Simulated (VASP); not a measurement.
Computed with PBE GGA, VASP's PBE PAW potentials (set 64) (plane waves; VASP).

The input files of a VASP run:

**INCAR**
```
ALGO  =  Normal
DIPOL  =  0.5 0.5 0.5
EDIFF  =  1E-5
EDIFFG  =  -0.03
ENCUT  =  450
GGA  =  PE
IBRION  =  2
IDIPOL  =  3
ISIF  =  2
ISMEAR  =  0
LASPH  =  .TRUE.
LCHARG  =  .FALSE.
LDIPOL  =  .TRUE.
LMAXMIX  =  4
LREAL  =  .FALSE.
LWAVE  =  .TRUE.
NELM  =  100
NELMIN  =  4
NSW  =  50
PREC  =  Normal
SIGMA  =  0.05
SYSTEM  =  YN(100) slab
```

**KPOINTS**
```
kpoints
0
Gamma
 6 6 1
```

POSCAR:
```
YN(100) slab
1
    3.4683187868    -0.0000000000    -0.0000000000
   -0.0000000000     3.4683187868     0.0000000000
    0.0000000000     0.0000000000    29.7915016890
Y N
6 6
Direct
  0.0000000000   0.5000000000   0.2941970000
  0.5000000000   0.0000000000   0.3765180000
  0.0000000000   0.5000000000   0.4588390000
  0.5000000000   0.0000000000   0.5411610000
  0.0000000000   0.5000000000   0.6234820000
  0.5000000000   0.0000000000   0.7058030000
  0.0000000000   0.5000000000   0.3765180000
  0.5000000000   0.0000000000   0.2941970000
  0.0000000000   0.5000000000   0.5411610000
  0.5000000000   0.0000000000   0.4588390000
  0.0000000000   0.5000000000   0.7058030000
  0.5000000000   0.0000000000   0.6234820000
```

POTCAR, in this order: Y_sv N (PBE.64 set). Program: vasp_std.

Output of the run:

### OSZICAR
```
...
DAV:   5    -0.107883924244E+03   -0.26471E-04   -0.87749E-04  1558   0.116E-01    0.131E-01
DAV:   6    -0.107883872830E+03    0.51414E-04   -0.19004E-04  1336   0.705E-02    0.577E-02
DAV:   7    -0.107883862411E+03    0.10418E-04   -0.92474E-05  1383   0.509E-02    0.200E-02
DAV:   8    -0.107883866257E+03   -0.38460E-05   -0.37758E-05  1171   0.227E-02
   3 F= -.10788387E+03 E0= -.10788387E+03  d E =-.625507E-01
       N       E                     dE             d eps       ncg     rms          rms(c)
DAV:   1    -0.107881155205E+03    0.27072E-02   -0.42428E+00  1140   0.954E+00    0.129E+00
DAV:   2    -0.107890263039E+03   -0.91078E-02   -0.15096E-01  1392   0.170E+00    0.924E-01
DAV:   3    -0.107889988393E+03    0.27465E-03   -0.13144E-02  1423   0.547E-01    0.405E-01
DAV:   4    -0.107889994913E+03   -0.65197E-05   -0.21761E-03  1448   0.211E-01    0.156E-01
DAV:   5    -0.107890010678E+03   -0.15765E-04   -0.54704E-04  1549   0.922E-02    0.603E-02
DAV:   6    -0.107890000393E+03    0.10285E-04   -0.16762E-04  1223   0.479E-02    0.274E-02
DAV:   7    -0.107889998140E+03    0.22530E-05   -0.19671E-05   908   0.227E-02
   4 F= -.10789000E+03 E0= -.10788998E+03  d E =-.613188E-02
       N       E                     dE             d eps       ncg     rms          rms(c)
DAV:   1    -0.107890072047E+03   -0.71654E-04   -0.16933E-01  1140   0.192E+00    0.266E-01
DAV:   2    -0.107890425421E+03   -0.35337E-03   -0.59677E-03  1392   0.342E-01    0.188E-01
DAV:   3    -0.107890416533E+03    0.88880E-05   -0.54332E-04  1431   0.109E-01    0.788E-02
DAV:   4    -0.107890417034E+03   -0.50096E-06   -0.72834E-05  1360   0.384E-02
   5 F= -.10789042E+03 E0= -.10789041E+03  d E =-.655078E-02
       N       E                     dE             d eps       ncg     rms          rms(c)
DAV:   1    -0.107890825541E+03   -0.40901E-03   -0.22083E-01  1140   0.217E+00    0.174E-01
DAV:   2    -0.107891443185E+03   -0.61764E-03   -0.71751E-03  1387   0.320E-01    0.125E-01
DAV:   3    -0.107891420945E+03    0.22241E-04   -0.35691E-04  1621   0.843E-02    0.730E-02
DAV:   4    -0.107891412339E+03    0.86058E-05   -0.89799E-05  1311   0.500E-02
   6 F= -.10789141E+03 E0= -.10789140E+03  d E =-.995305E-03
       N       E                     dE             d eps       ncg     rms          rms(c)
DAV:   1    -0.107890331581E+03    0.10894E-02   -0.75778E-01  1140   0.402E+00    0.331E-01
DAV:   2    -0.107892427780E+03   -0.20962E-02   -0.24644E-02  1396   0.595E-01    0.234E-01
DAV:   3    -0.107892345066E+03    0.82714E-04   -0.12531E-03  1621   0.161E-01    0.136E-01
DAV:   4    -0.107892315875E+03    0.29191E-04   -0.30624E-04  1384   0.907E-02    0.298E-02
DAV:   5    -0.107892320779E+03   -0.49036E-05   -0.56343E-05  1253   0.299E-02
   7 F= -.10789232E+03 E0= -.10789231E+03  d E =-.190374E-02
       N       E                     dE             d eps       ncg     rms          rms(c)
DAV:   1    -0.107892723006E+03   -0.40713E-03   -0.13599E-01  1156   0.172E+00    0.116E-01
DAV:   2    -0.107893048625E+03   -0.32562E-03   -0.38738E-03  1352   0.249E-01    0.101E-01
DAV:   3    -0.107893037255E+03    0.11370E-04   -0.19070E-04  1612   0.602E-02    0.694E-02
DAV:   4    -0.107893034282E+03    0.29725E-05   -0.64281E-05  1112   0.411E-02
   8 F= -.10789303E+03 E0= -.10789302E+03  d E =-.713504E-03
       N       E                     dE             d eps       ncg     rms          rms(c)
DAV:   1    -0.107891692543E+03    0.13447E-02   -0.12237E+00  1140   0.516E+00    0.349E-01
DAV:   2    -0.107894548236E+03   -0.28557E-02   -0.34402E-02  1328   0.742E-01    0.307E-01
DAV:   3    -0.107894443571E+03    0.10467E-03   -0.17065E-03  1654   0.179E-01    0.211E-01
DAV:   4    -0.107894378417E+03    0.65154E-04   -0.60547E-04  1376   0.129E-01    0.553E-02
DAV:   5    -0.107894389621E+03   -0.11205E-04   -0.13892E-04  1424   0.523E-02    0.241E-02
DAV:   6    -0.107894390996E+03   -0.13740E-05   -0.97939E-06   822   0.185E-02
   9 F= -.10789439E+03 E0= -.10789438E+03  d E =-.207022E-02
       N       E                     dE             d eps       ncg     rms          rms(c)
DAV:   1    -0.107882708322E+03    0.11681E-01   -0.48953E+00  1140   0.103E+01    0.701E-01
DAV:   2    -0.107894124782E+03   -0.11416E-01   -0.13753E-01  1320   0.149E+00    0.624E-01
DAV:   3    -0.107893780485E+03    0.34430E-03   -0.68273E-03  1654   0.349E-01    0.431E-01
DAV:   4    -0.107893483224E+03    0.29726E-03   -0.24157E-03  1376   0.268E-01    0.107E-01
DAV:   5    -0.107893522777E+03   -0.39553E-04   -0.61193E-04  1464   0.109E-01    0.485E-02
DAV:   6    -0.107893527212E+03   -0.44348E-05   -0.44769E-05  1183   0.334E-02
  10 F= -.10789353E+03 E0= -.10789350E+03  d E =-.120643E-02
       N       E                     dE             d eps       ncg     rms          rms(c)
DAV:   1    -0.107889275729E+03    0.42470E-02   -0.24625E+00  1140   0.728E+00    0.506E-01
DAV:   2    -0.107894995469E+03   -0.57197E-02   -0.69066E-02  1352   0.105E+00    0.439E-01
DAV:   3    -0.107894745325E+03    0.25014E-03   -0.34460E-03  1638   0.261E-01    0.294E-01
DAV:   4    -0.107894627974E+03    0.11735E-03   -0.11410E-03  1360   0.167E-01    0.838E-02
DAV:   5    -0.107894643792E+03   -0.15818E-04   -0.22774E-04  1479   0.659E-02    0.341E-02
DAV:   6    -0.107894644272E+03   -0.48028E-06   -0.21180E-05   942   0.265E-02
  11 F= -.10789464E+03 E0= -.10789463E+03  d E =-.232349E-02
       N       E                     dE             d eps       ncg     rms          rms(c)
DAV:   1    -0.107894334374E+03    0.30942E-03   -0.48763E-01  1140   0.315E+00    0.205E-01
DAV:   2    -0.107895404126E+03   -0.10698E-02   -0.12584E-02  1230   0.437E-01    0.165E-01
DAV:   3    -0.107895355925E+03    0.48202E-04   -0.61053E-04  1671   0.111E-01    0.100E-01
DAV:   4    -0.107895332420E+03    0.23505E-04   -0.19841E-04  1390   0.811E-02    0.204E-02
DAV:   5    -0.107895336175E+03   -0.37556E-05   -0.54265E-05  1245   0.322E-02
  12 F= -.10789534E+03 E0= -.10789532E+03  d E =-.691903E-03
       N       E                     dE             d eps       ncg     rms          rms(c)
DAV:   1    -0.107893695736E+03    0.16367E-02   -0.10120E+00  1140   0.454E+00    0.300E-01
DAV:   2    -0.107895948675E+03   -0.22529E-02   -0.26422E-02  1229   0.634E-01    0.240E-01
DAV:   3    -0.107895853112E+03    0.95563E-04   -0.12659E-03  1646   0.159E-01    0.145E-01
DAV:   4    -0.107895808286E+03    0.44826E-04   -0.42592E-04  1399   0.121E-01    0.301E-02
DAV:   5    -0.107895816115E+03   -0.78286E-05   -0.12388E-04  1365   0.497E-02    0.202E-02
DAV:   6    -0.107895817430E+03   -0.13154E-05   -0.10422E-05   754   0.132E-02
  13 F= -.10789582E+03 E0= -.10789581E+03  d E =-.117316E-02
       N       E                     dE             d eps       ncg     rms          rms(c)
DAV:   1    -0.107895740599E+03    0.75515E-04   -0.46901E-02  1142   0.979E-01    0.657E-02
DAV:   2    -0.107895848869E+03   -0.10827E-03   -0.12572E-03  1249   0.137E-01    0.520E-02
DAV:   3    -0.107895843906E+03    0.49638E-05   -0.56806E-05  1367   0.351E-02    0.316E-02
DAV:   4    -0.107895843873E+03    0.32801E-07   -0.21321E-05   966   0.260E-02
  14 F= -.10789584E+03 E0= -.10789583E+03  d E =-.119960E-02
       N       E                     dE             d eps       ncg     rms          rms(c)
DAV:   1    -0.107895190560E+03    0.65335E-03   -0.20835E-01  1140   0.219E+00    0.295E-01
DAV:   2    -0.107896039490E+03   -0.84893E-03   -0.10987E-02  1440   0.429E-01    0.190E-01
DAV:   3    -0.107896050509E+03   -0.11019E-04   -0.84745E-04  1465   0.120E-01    0.857E-02
DAV:   4    -0.107896052886E+03   -0.23772E-05   -0.89805E-05  1351   0.425E-02
  15 F= -.10789605E+03 E0= -.10789603E+03  d E =-.209013E-03
```

OUTCAR:
```
------------------------ aborting loop because EDIFF is reached ----------------------------------------
  FORCE on cell =-STRESS in cart. coord.  units (eV):
  Direction    XX          YY          ZZ          XY          YZ          ZX
  --------------------------------------------------------------------------------------
  Total       -4.1630812     -4.1630812     -0.6803339      0.0000000      0.0000000     -0.0000000
  in kB      -18.6120861    -18.6120861     -3.0416012      0.0000000      0.0000000     -0.0000000
  external PRESSURE =     -13.4219245 kB  Pullay stress =       0.0000000 kB
  volume of cell :      358.37
      direct lattice vectors                 reciprocal lattice vectors
     3.468318787  0.000000000  0.000000000     0.288324131  0.000000000  0.000000000
     0.000000000  3.468318787  0.000000000     0.000000000  0.288324131  0.000000000
     0.000000000  0.000000000 29.791501689     0.000000000  0.000000000  0.033566619
 POSITION                                       TOTAL-FORCE (eV/Angst)
 -----------------------------------------------------------------------------------
      0.00000      1.73416      8.83137         0.000000      0.000000     -0.012826
      1.73416      0.00000     11.21733         0.000000     -0.000000     -0.011749
      0.00000      1.73416     13.67130        -0.000000     -0.000000     -0.000673
      1.73416      0.00000     16.12020         0.000000     -0.000000      0.000673
      0.00000      1.73416     18.57418         0.000000     -0.000000      0.011749
      1.73416      0.00000     20.96013         0.000000     -0.000000      0.012826
      0.00000      1.73416     11.19538        -0.000000      0.000000      0.006608
      1.73416      0.00000      8.87001        -0.000000     -0.000000      0.011649
      0.00000      1.73416     16.11223         0.000000     -0.000000     -0.002716
      1.73416      0.00000     13.67927         0.000000     -0.000000      0.002716
      0.00000      1.73416     20.92149         0.000000     -0.000000     -0.011649
      1.73416      0.00000     18.59612         0.000000     -0.000000     -0.006608
 -----------------------------------------------------------------------------------
    total drift:                                0.000000      0.000000     -0.000000
  FREE ENERGIE OF THE ION-ELECTRON SYSTEM (eV)
  ---------------------------------------------------
  free  energy   TOTEN  =      -107.8960528862 eV

  energy  without entropy=     -107.8960099885  energy(sigma->0) =     -107.89603144

 reached required accuracy - stopping structural energy minimisation
```
(Selected blocks of OUTCAR.)

CONTCAR:
```
YN(100) slab
   1.00000000000000
     3.4683187867999998    0.0000000000000000    0.0000000000000000
     0.0000000000000000    3.4683187867999998    0.0000000000000000
     0.0000000000000000    0.0000000000000000   29.7915016890000004
  Y               N
     6     6
Direct
     0.0000000000000000    0.5000000000000000    0.2964392083538001
     0.5000000000000000    0.0000000000000000    0.3765277063964008
     0.0000000000000000    0.5000000000000000    0.4588992597250954
     0.5000000000000000    0.0000000000000000    0.5411007402749048
     0.0000000000000000    0.5000000000000000    0.6234722936035993
     0.5000000000000000    0.0000000000000000    0.7035607916461998
     0.0000000000000000    0.5000000000000000    0.3757909710086735
     0.5000000000000000    0.0000000000000000    0.2977363880085353
     0.0000000000000000    0.5000000000000000    0.5408330753059175
     0.5000000000000000    0.0000000000000000    0.4591669246940825
     0.0000000000000000    0.5000000000000000    0.7022636119914648
     0.5000000000000000    0.0000000000000000    0.6242090289913264
```

At this cut-off the stress carries a Pulay error, which pulls relaxed volumes low.

The cell is a thin slab with vacuum, built from YN (rock salt): (100) face.
